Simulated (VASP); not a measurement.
Level of theory: PBE GGA, VASP's PBE PAW potentials (set 64) (plane waves; VASP 6.6.1).

VASP ran on this input.

**INCAR**
```
! general
SYSTEM   =  Pd
PREC     =  Accurate
ENCUT    =  520   ! plane-wave cut-off (eV)
LREAL    =  F
LASPH    =  T
ICHARG   =  11

! electronic loop
EDIFF    =  1E-7   ! SCF stop (eV)
NELM     =  100
ALGO     =  Normal   ! blocked Davidson
LMAXMIX  =  4   ! l cut-off of mixed one-centre charges

! smearing
ISMEAR   =  0
SIGMA    =  0.05   ! width (eV)

! functional
GGA      =  PE   ! PBE

! output
LWAVE    =  F
LCHARG   =  F
LORBIT   =  11
```

**KPOINTS**
```
k-points along high-symmetry lines
15
Line-mode
Reciprocal
  0.000000   0.000000   0.000000 ! GAMMA
  0.500000   0.000000   0.500000 ! X

  0.500000   0.000000   0.500000 ! X
  0.625000   0.250000   0.625000 ! U

  0.375000   0.375000   0.750000 ! K
  0.000000   0.000000   0.000000 ! GAMMA

  0.000000   0.000000   0.000000 ! GAMMA
  0.500000   0.500000   0.500000 ! L

  0.500000   0.500000   0.500000 ! L
  0.500000   0.250000   0.750000 ! W

  0.500000   0.250000   0.750000 ! W
  0.500000   0.000000   0.500000 ! X
```

POSCAR:
```
Pd
1
    0.0000000000     1.9708003378     1.9708003378
    1.9708003378    -0.0000000000     1.9708003378
    1.9708003378     1.9708003378     0.0000000000
Pd
1
Direct
  0.0000000000   0.0000000000   0.0000000000
```

POTCAR, in this order: Pd (PBE.64 set). Program: vasp_std. Read from the step before: CHGCAR.

The resulting files:

OUTCAR:
```
 ion  position               nearest neighbor table
   1  0.000  0.000  0.000-
  LATTYP: Found a face centered cubic cell.
 ALAT       =     3.9416006756
 Subroutine PRICEL returns:
 Original cell was already a primitive cell.
 Subroutine GETGRP returns: Found 48 space group operations
The static configuration has the point symmetry O_h .
The dynamic configuration has the point symmetry O_h .
 Subroutine INISYM returns: Found 48 space group operations
   k-points           NKPTS =     90   k-points in BZ     NKDIM =     90   number of bands    NBANDS=      9
   number of dos      NEDOS =    301   number of ions     NIONS =      1
   total plane-waves  NPLWV =  13824
   dimension x,y,z NGX =    24 NGY =   24 NGZ =   24
   dimension x,y,z NGXF=    48 NGYF=   48 NGZF=   48
   ions per type =               1
   PREC   = accura    normal or accurate (medium, high low for compatibility)
   ISTART =      0    job   : 0-new  1-cont  2-samecut
   ICHARG =     11    charge: 1-file 2-atom 10-const
   ISPIN  =      1    spin polarized calculation?
   LNONCOLLINEAR =      F non collinear calculations
   LSORBIT =      F    spin-orbit coupling
   INIWAV =      1    electr: 0-lowe 1-rand  2-diag
   ENCUT  =  520.0 eV  38.22 Ry    6.18 a.u.   5.18  5.18  5.18*2*pi/ulx,y,z
   NELM   =    100;   NELMIN=  2; NELMDL= -5     # of ELM steps
   EDIFF  = 0.1E-06   stopping-criterion for ELM
   LREAL  =      F    real-space projection
   NLSPLINE    = F    spline interpolate recip. space projectors
   LMAXMIX     =    4 max onsite mixed and CHGCAR
   VOSKOWN=      0    Vosko Wilk Nusair interpolation
   EDIFFG = 0.1E-05   stopping-criterion for IOM
   NSW    =      0    number of steps for IOM
   NBLOCK =      1;   KBLOCK =      1    inner block; outer block
   IBRION =     -1    ionic relax: 0-MD 1-quasi-New 2-CG
   NFREE  =      0    steps in history (QN), initial steepest desc. (CG)
   ISIF   =      2    stress and relaxation
   ISYM   =      2    0-nonsym 1-usesym 2-fastsym
   TEIN   =    0.0    initial temperature
   TEBEG  =    0.0;   TEEND  =   0.0 temperature during run
   SMASS  =  -3.00    Nose mass-parameter (am)
...
```

OSZICAR:
```
       N       E                     dE             d eps       ncg     rms          rms(c)
DAV:   1     0.399212432677E+02    0.39921E+02   -0.52978E+03  1620   0.103E+03
DAV:   2    -0.508372979649E+01   -0.45005E+02   -0.43473E+02  1702   0.196E+02
DAV:   3    -0.544204856507E+01   -0.35832E+00   -0.35238E+00  1929   0.200E+01
DAV:   4    -0.544386885810E+01   -0.18203E-02   -0.18194E-02  1927   0.128E+00
DAV:   5    -0.544388969257E+01   -0.20834E-04   -0.20834E-04  1978   0.119E-01
DAV:   6    -0.544389005679E+01   -0.36422E-06   -0.36536E-06  2061   0.127E-02
DAV:   7    -0.544389006295E+01   -0.61631E-08   -0.52252E-08  1955   0.116E-03
   1 F= -.54438901E+01 E0= -.54419034E+01  d E =-.397342E-02
```

OUTCAR:
```
 val. band max:        9.3562062956   @ k =   0.5536   0.1071   0.5536

 cond. band min:       9.3806665437   @ k =   0.5446   0.0893   0.5446



 k-point     1 :       0.0000    0.0000    0.0000
  band No.  band energies     occupation
      1       2.3123      2.00000
      2       6.4955      2.00000
      3       6.4955      2.00000
      4       6.4955      2.00000
      5       8.0120      2.00000
      6       8.0120      2.00000
      7      26.3342      0.00000
      8      30.9012      0.00000
      9      30.9012      0.00000

 k-point     2 :       0.0357    0.0000    0.0357
  band No.  band energies     occupation
      1       2.3726      2.00000
      2       6.4632      2.00000
      3       6.5221      2.00000
      4       6.5221      2.00000
      5       7.9787      2.00000
      6       8.0247      2.00000
      7      26.3967      0.00000
      8      30.6474      0.00000
      9      30.8583      0.00000

 k-point     3 :       0.0714    0.0000    0.0714
  band No.  band energies     occupation
      1       2.5511      2.00000
      2       6.3690      2.00000
      3       6.6014      2.00000
      4       6.6014      2.00000
      5       7.8826      2.00000
      6       8.0626      2.00000
      7      26.5791      0.00000
      8      30.0712      0.00000
      9      30.7022      0.00000

 k-point     4 :       0.1071    0.0000    0.1071
  band No.  band energies     occupation
      1       2.8399      2.00000
      2       6.2205      2.00000
      3       6.7321      2.00000
      4       6.7321      2.00000
      5       7.7365      2.00000
      6       8.1239      2.00000
      7      26.8669      0.00000
      8      29.4275      0.00000
      9      30.3632      0.00000

 k-point     5 :       0.1429    0.0000    0.1429
  band No.  band energies     occupation
      1       3.2226      2.00000
      2       6.0290      2.00000
      3       6.9123      2.00000
      4       6.9123      2.00000
...
```

The density is held fixed in this step, so its total energy and stress have no physical meaning.

The compound is Pd in the fcc structure. It was relaxed first. It is a metal: the "val. band max" and "cond. band min" in OUTCAR are only the levels next to the Fermi level that this run finds by filling the k-points of the path, and the space between them is no band gap. That Fermi level and the occupations can be off, since a path doesn't sample the whole zone: take the Fermi level from the self-consistent run on a full mesh.
